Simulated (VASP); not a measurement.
Cr (bcc, non-magnetic, in the two-atom cubic cell) is relaxed at rising pressure, each step from the one before. Symmetry mostly holds the structure type, and other phases were not tried. The mesh follows the cell, and a change of mesh leaves a small step in the series.

Here is the system:

```cif
data_Cr2
_chemical_formula_sum 'Cr2'
_space_group_name_H-M_alt 'P 1'
_space_group_IT_number 1
_cell_length_a 2.78867
_cell_length_b 2.78867
_cell_length_c 2.78867
_cell_angle_alpha 90.000
_cell_angle_beta 90.000
_cell_angle_gamma 90.000
loop_
_space_group_symop_operation_xyz
  'x, y, z'
loop_
_atom_site_label
_atom_site_type_symbol
_atom_site_fract_x
_atom_site_fract_y
_atom_site_fract_z
_atom_site_occupancy
Cr1 Cr 0.00000 0.00000 0.00000 1
Cr2 Cr 0.50000 0.50000 0.50000 1
```

The numbers are results of LDA (Ceperley-Alder, Perdew-Zunger), VASP's LDA PAW potentials (set 64) (plane waves; VASP), not measurements. Run with 500 eV cut-off, 13×13×13 Γ-centred mesh, first-order Methfessel-Paxton smearing of 0.10 eV, potentials Cr_pv.

| P (GPa) | V (Å³/atom) | H − H(0) (eV/atom) | space group | gap on the mesh (eV) | k-mesh |
|---|---|---|---|---|---|
| 0 | 10.84 | 0.000 | Im-3m | 0.00 | 13×13×13 |
| 5 | 10.67 | 0.336 | Im-3m | 0.00 | 13×13×13 |
| 10 | [?] | [?] | Im-3m | 0.00 | 13×13×13 |
| 20 | 10.22 | 1.314 | Im-3m | 0.00 | 13×13×13 |
| 30 | [?] | [?] | Im-3m | 0.00 | 13×13×13 |
| 45 | 9.66 | 2.864 | Im-3m | 0.00 | 14×14×14 |

Task: Fill in the missing entries.

Result: 
- 30, V (Å³/atom): 9.97
- 30, H − H(0) (eV/atom): 1.944
- 10, V (Å³/atom): 10.51
- 10, H − H(0) (eV/atom): 0.667

Pressures at which the relaxation failed are left out.

The runs are not spin-polarised, so the antiferromagnetic order of real Cr was not tried.
